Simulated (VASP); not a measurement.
# BaCa (Pm-3m) in VASP: single point with PBEsol

Aim: the single point of BaCa with PBEsol.

Program: VASP 6.6.1. These are calculated values, not measurements. Logs are shortened: lines on timing, memory, paths and dates and some standing lists are left out, and cuts for length are marked.

## (1) The cell of the first run

It takes space group Pm-3m (No. 221, cubic). Conventional cell: a = 4.638 Å, b = 4.638 Å, c = 4.638 Å, α = 90.00°, β = 90.00°, γ = 90.00°. Within 5.3 Å of Ba (site symmetry m-3m) lie 8 Ca at 4.02 Å and 6 Ba at 4.64 Å. Ca (site symmetry m-3m) has 8 Ba at 4.02 Å and 6 Ca at 4.64 Å within 5.3 Å.

## (2) Single point, PBEsol

Input file INCAR:

```
PREC = Accurate
ENCUT = 520
EDIFF = 1E-6
ISMEAR = 0
SIGMA = 0.1
LREAL = F
LASPH = T
NELM = 100
ALGO = Fast
ISIF = 2
LWAVE = F
LCHARG = T
GGA = PS
LELF = T
LVHAR = T
NBANDS = 17
```

Input file KPOINTS:

```
regular mesh
0
Gamma
  4 4 4
```

Input file POSCAR:

```
BaCa
1.0
    4.6377176200      0.0000000000      0.0000000000
    0.0000000000      4.6377176200      0.0000000000
    0.0000000000      0.0000000000      4.6377176200
Ba Ca
1 1
Direct
    0.0000000000      0.0000000000      0.0000000000
    0.5000000000      0.5000000000      0.5000000000
```

Potentials or basis: VASP PAW PBE potentials, release 64 (Ba_sv, Ca_sv).

Command:

```sh
cat potpaw_PBE.64/Ba_sv/POTCAR potpaw_PBE.64/Ca_sv/POTCAR > POTCAR
mpirun -np 1 vasp_std > vasp.out
```

OUTCAR:

```text
PREC = Accurate
   ENCUT = 520
   EDIFF = 1E-6
   ISMEAR = 0
   LREAL = F
   LASPH = T
   NELM = 100
   ISIF = 2
   GGA = PS

 ion  position               nearest neighbor table
   1  0.000  0.000  0.000-
   2  0.500  0.500  0.500-

  LATTYP: Found a simple cubic cell.
 ALAT       =     4.6377176200

  Lattice vectors:

 A1 = (   4.6377176200,   0.0000000000,   0.0000000000)
 A2 = (   0.0000000000,   4.6377176200,   0.0000000000)
 A3 = (   0.0000000000,   0.0000000000,   4.6377176200)

Analysis of symmetry for initial positions (statically):
=====================================================================
 Subroutine PRICEL returns:
 Original cell was already a primitive cell.

 Routine SETGRP: Setting up the symmetry group for a
 simple cubic supercell.

 Subroutine GETGRP returns: Found 48 space group operations
 (whereof 48 operations were pure point group operations)
 out of a pool of 48 trial point group operations.

The static configuration has the point symmetry O_h .

Analysis of symmetry for dynamics (positions and initial velocities):
=====================================================================
 Subroutine PRICEL returns:
 Original cell was already a primitive cell.

 Routine SETGRP: Setting up the symmetry group for a
 simple cubic supercell.

 Subroutine GETGRP returns: Found 48 space group operations
 (whereof 48 operations were pure point group operations)
 out of a pool of 48 trial point group operations.

The dynamic configuration has the point symmetry O_h .

 Subroutine INISYM returns: Found 48 space group operations
 (whereof 48 operations are pure point group operations),
 and found     1 'primitive' translations

----------------------------------------------------------------------------------------

                                     Primitive cell

  volume of cell :      99.7500

  direct lattice vectors                    reciprocal lattice vectors
     4.637717620  0.000000000  0.000000000     0.215623305  0.000000000  0.000000000
     0.000000000  4.637717620  0.000000000     0.000000000  0.215623305  0.000000000
     0.000000000  0.000000000  4.637717620     0.000000000  0.000000000  0.215623305

  length of vectors
     4.637717620  4.637717620  4.637717620     0.215623305  0.215623305  0.215623305

  position of ions in fractional coordinates (direct lattice)
     0.000000000  0.000000000  0.000000000
     0.500000000  0.500000000  0.500000000

  ion indices of the primitive-cell ions
   primitive index   ion index
                 1           1
                 2           2

----------------------------------------------------------------------------------------

 KPOINTS: regular mesh

Automatic generation of k-mesh.
 Grid dimensions read from file:
 generate k-points for:    4    4    4

 Generating k-lattice:

  Cartesian coordinates                     Fractional coordinates (reciprocal lattice)
     0.053905826  0.000000000  0.000000000     0.250000000  0.000000000  0.000000000
     0.000000000  0.053905826  0.000000000     0.000000000  0.250000000  0.000000000
     0.000000000  0.000000000  0.053905826     0.000000000  0.000000000  0.250000000

  Length of vectors
     0.053905826  0.053905826  0.053905826

  Shift w.r.t. Gamma in fractional coordinates (k-lattice)
     0.000000000  0.000000000  0.000000000

 Subroutine IBZKPT returns following result:
 ===========================================

 Found     10 irreducible k-points:

 Following reciprocal coordinates:
            Coordinates               Weight
  0.000000  0.000000  0.000000      1.000000
  0.250000  0.000000  0.000000      6.000000
  0.500000  0.000000  0.000000      3.000000
  0.250000  0.250000  0.000000     12.000000
  0.500000  0.250000  0.000000     12.000000
  0.500000  0.500000  0.000000      3.000000
  0.250000  0.250000  0.250000      8.000000
  0.500000  0.250000  0.250000     12.000000
  0.500000  0.500000  0.250000      6.000000
  0.500000  0.500000  0.500000      1.000000
   k-points           NKPTS =     10   k-points in BZ     NKDIM =     10   number of bands    NBANDS=     17
   number of dos      NEDOS =    301   number of ions     NIONS =      2
   total plane-waves  NPLWV =  46656
   dimension x,y,z NGX =    36 NGY =   36 NGZ =   36
   dimension x,y,z NGXF=    72 NGYF=   72 NGZF=   72
   ions per type =               1   1
   NGX,Y,Z   is equivalent  to a cutoff of  12.90, 12.90, 12.90 a.u.
   NGXF,Y,Z  is equivalent  to a cutoff of  25.81, 25.81, 25.81 a.u.
 SYSTEM =  unknown system
   PREC   = accura    normal or accurate (medium, high low for compatibility)
   ISTART =      0    job   : 0-new  1-cont  2-samecut
   ICHARG =      2    charge: 1-file 2-atom 10-const
   ISPIN  =      1    spin polarized calculation?
   LNONCOLLINEAR =      F non collinear calculations
   LSORBIT =      F    spin-orbit coupling
   LASPH  =      T    aspherical Exc in radial PAW
   ENCUT  =  520.0 eV  38.22 Ry    6.18 a.u.   8.62  8.62  8.62*2*pi/ulx,y,z
   NELM   =    100;   NELMIN=  2; NELMDL= -5     # of ELM steps
   EDIFF  = 0.1E-05   stopping-criterion for ELM
   LREAL  =      F    real-space projection
   EDIFFG = 0.1E-04   stopping-criterion for IOM
   NSW    =      0    number of steps for IOM
   IBRION =     -1    ionic relax: 0-MD 1-quasi-New 2-CG
   NFREE  =      0    steps in history (QN), initial steepest desc. (CG)
   ISIF   =      2    stress and relaxation
   ISYM   =      2    0-nonsym 1-usesym 2-fastsym
   POTIM  = 0.5000    time-step for ionic-motion
   TEBEG  =    0.0;   TEEND  =   0.0 temperature during run
   PSTRESS=    0.0 pullay stress
   NELECT =      20.0000    total number of electrons
   NUPDOWN=      -1.0000    fix difference up-down
   EMIN   =  10.00;   EMAX   =-10.00  energy-range for DOS
   EFERMI =   0.00;   METHOD = LEGACY
   ISMEAR =     0;   SIGMA  =   0.10  broadening in eV -4-tet -1-fermi 0-gaus
   EFERMI_NEDOS =   21; number of points for ismear=-14 and -15
   IALGO  =     68    algorithm
   IMIX   =      4    mixing-type and parameters
     AMIX     =   0.40;   BMIX     =  1.00
     AMIX_MAG =   1.60;   BMIX_MAG =  1.00
  volume/ion in A,a.u.               =      49.88       336.57
  Fermi-wavevector in a.u.,A,eV,Ry     =   0.958180  1.810698 12.491635  0.918109
  Thomas-Fermi vector in A             =   2.087265
   LORBIT       =      0    0 simple, 1 ext, 2 COOP (PROOUT), +10 PAW based schemes
   GGA     = PS    functional components
   LHFCALC =     F    Hartree Fock is set to
   AEXX    =    0.0000 exact exchange contribution
   IVDW    =     0    specifies the selected vdW correction
   LEPSILON=     F    determine dielectric tensor
   LRPA    =     F    only Hartree local field effects (RPA)
 non-spin polarized calculation
 RMM-DIIS sequential band-by-band and
 Gauss-broadening in eV      SIGMA  =   0.10
  energy-cutoff  :      520.00
  volume of cell :       99.75
 maximum number of plane-waves:      2730
 NGX is ok and might be reduce to    36
   NGX = 17   NGY = 17   NGZ = 17

 number of electron      20.0000005 magnetization

 Free energy of the ion-electron system (eV)
  ---------------------------------------------------
  ext. energy  EPLUGINS =         0.00000000
  ---------------------------------------------------
  free energy    TOTEN  =        -4.20199581 eV

  energy without entropy =       -4.17524616  energy(sigma->0) =       -4.18862099

 E-fermi :   1.9497     XC(G=0):  -7.8073

 val. band max:        1.8885966885   @ k =   0.2500   0.0000   0.0000
 cond. band min:       1.9871834899   @ k =   0.5000   0.5000   0.2500
 fundamental gap:      0.0985868015
 Fermi energy:         1.9496502007

 k-point     1 :       0.0000    0.0000    0.0000
  band No.  band energies     occupation
      1     -40.1902      2.00000
      2     -26.6082      2.00000
      3     -21.2472      2.00000
      4     -21.2472      2.00000
      5     -21.2472      2.00000
      6     -11.7287      2.00000
[... 9 lines left out ...]
     16       5.1927      0.00000
     17       6.0482      0.00000

 k-point     2 :       0.2500    0.0000    0.0000
  band No.  band energies     occupation
      1     -40.1900      2.00000
      2     -26.6040      2.00000
      3     -21.2523      2.00000
      4     -21.2466      2.00000
      5     -21.2466      2.00000
      6     -11.8315      2.00000
[... 9 lines left out ...]
     16       4.6650      0.00000
     17       4.6733      0.00000

 k-point     3 :       0.5000    0.0000    0.0000
  band No.  band energies     occupation
      1     -40.1898      2.00000
      2     -26.5998      2.00000
      3     -21.2573      2.00000
      4     -21.2460      2.00000
      5     -21.2460      2.00000
      6     -11.9304      2.00000
[... 9 lines left out ...]
     16       4.0433      0.00000
     17       4.6295      0.00000

 k-point     4 :       0.2500    0.2500    0.0000
  band No.  band energies     occupation
      1     -40.1898      2.00000
      2     -26.5997      2.00000
      3     -21.2525      2.00000
      4     -21.2517      2.00000
      5     -21.2461      2.00000
      6     -11.8245      2.00000
[... 9 lines left out ...]
     16       4.9024      0.00000
     17       5.0672      0.00000

 k-point     5 :       0.5000    0.2500    0.0000
  band No.  band energies     occupation
      1     -40.1896      2.00000
      2     -26.5953      2.00000
      3     -21.2576      2.00000
      4     -21.2520      2.00000
      5     -21.2455      2.00000
      6     -11.9131      2.00000
[... 9 lines left out ...]
     16       4.5754      0.00000
     17       5.1799      0.00000

 k-point     6 :       0.5000    0.5000    0.0000
  band No.  band energies     occupation
      1     -40.1894      2.00000
      2     -26.5908      2.00000
      3     -21.2579      2.00000
      4     -21.2579      2.00000
      5     -21.2450      2.00000
      6     -11.8957      2.00000
[... 9 lines left out ...]
     16       5.0914      0.00000
     17       5.4342      0.00000

 k-point     7 :       0.2500    0.2500    0.2500
  band No.  band energies     occupation
      1     -40.1896      2.00000
      2     -26.5953      2.00000
      3     -21.2519      2.00000
      4     -21.2519      2.00000
      5     -21.2515      2.00000
      6     -11.8138      2.00000
[... 9 lines left out ...]
     16       5.0780      0.00000
     17       5.3449      0.00000

 k-point     8 :       0.5000    0.2500    0.2500
  band No.  band energies     occupation
      1     -40.1894      2.00000
      2     -26.5909      2.00000
      3     -21.2573      2.00000
      4     -21.2515      2.00000
      5     -21.2512      2.00000
      6     -11.9002      2.00000
[... 9 lines left out ...]
     16       4.9756      0.00000
     17       5.1272      0.00000

 k-point     9 :       0.5000    0.5000    0.2500
  band No.  band energies     occupation
      1     -40.1893      2.00000
      2     -26.5865      2.00000
      3     -21.2571      2.00000
      4     -21.2571      2.00000
      5     -21.2507      2.00000
      6     -11.8871      2.00000
[... 9 lines left out ...]
     16       5.1126      0.00000
     17       5.7843      0.00000

 k-point    10 :       0.5000    0.5000    0.5000
  band No.  band energies     occupation
      1     -40.1891      2.00000
      2     -26.5822      2.00000
      3     -21.2563      2.00000
      4     -21.2563      2.00000
      5     -21.2563      2.00000
      6     -11.8785      2.00000
[... 9 lines left out ...]
     16       5.1340      0.00000
     17       5.1341      0.00000

------------------------ aborting loop because EDIFF is reached ----------------------------------------

  FORCE on cell =-STRESS in cart. coord.  units (eV):
  Direction    XX          YY          ZZ          XY          YZ          ZX
  --------------------------------------------------------------------------------------
  -------------------------------------------------------------------------------------
  Total       -0.1434078     -0.1434078     -0.1434078      0.0000000      0.0000000     -0.0000000
  in kB       -2.3034056     -2.3034056     -2.3034056      0.0000000      0.0000000     -0.0000000
  external PRESSURE =      -2.3034056 kB  Pullay stress =       0.0000000 kB

 VOLUME and BASIS-vectors are now :
 -----------------------------------------------------------------------------
  energy-cutoff  :      520.00
  volume of cell :       99.75
      direct lattice vectors                 reciprocal lattice vectors
     4.637717620  0.000000000  0.000000000     0.215623305  0.000000000  0.000000000
     0.000000000  4.637717620  0.000000000     0.000000000  0.215623305  0.000000000
     0.000000000  0.000000000  4.637717620     0.000000000  0.000000000  0.215623305

 POSITION                                       TOTAL-FORCE (eV/Angst)
 -----------------------------------------------------------------------------------
      0.00000      0.00000      0.00000         0.000000      0.000000      0.000000
      2.31886      2.31886      2.31886         0.000000      0.000000      0.000000
 -----------------------------------------------------------------------------------
    total drift:                                0.000000      0.000000      0.000000

  FREE ENERGIE OF THE ION-ELECTRON SYSTEM (eV)
  ---------------------------------------------------
  free  energy   TOTEN  =        -4.2019958089 eV

  energy  without entropy=       -4.1752461639  energy(sigma->0) =       -4.18862099
```

Run time: 31 s. Hardware: 1 thread of Intel Xeon Platinum 8259CL at 2.50GHz (Skylake/Cascade Lake), shared host; peak memory 0.2 GiB.

What came out:

- Free energy: -4.2020 eV
- Pressure: -0.2 GPa
- Band gap on the k mesh: zero (bands 10 and 11 overlap by 0.54 eV)

Caveat: the PAW data sets were made with another functional, which shifts forces and pressure a little; spin-orbit coupling is left out, which moves the levels of the heavy elements.
